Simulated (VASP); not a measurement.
A cell of BN (zinc blende) near equilibrium:

```yaml
crystal:
  lattice:
    - [0.00000, 1.81272, 1.81272]
    - [1.81272, 0.00000, 1.81272]
    - [1.81272, 1.81272, 0.00000]
  atoms:
    - { symbol: B, position: [0.00000, 0.00000, 0.00000] }
    - { symbol: N, position: [0.25000, 0.25000, 0.25000] }
```

The numbers are results of PBE GGA, VASP's PBE PAW potentials (set 64) (plane waves; VASP), not measurements.

| run | ΔE (meV/atom) | σxx | σyy | σzz | largest shear component, with its sign (GPa) | gap (eV) |
|---|---|---|---|---|---|---|
| as it is | 0.0 | -0.27 | -0.27 | -0.27 | 0.00 | 4.45 |
| after one change | 3.1 | -11.78 | -2.63 | -2.63 | 0.00 | 4.30 |
Stress is in GPa, positive when the cell is compressed; gaps are those on the k-mesh, and 0.00 means metallic.

**Question.** Name the change that produced these shifts.
A) shear strain γ_xz = +4.0 %
B) biaxial strain of -2.0 % in the xy plane
C) uniaxial strain of +1.5 % along x
D) biaxial strain of +2.0 % in the yz plane

**Answer.** C, uniaxial strain of +1.5 % along x

The compound is BN in the zinc blende structure.
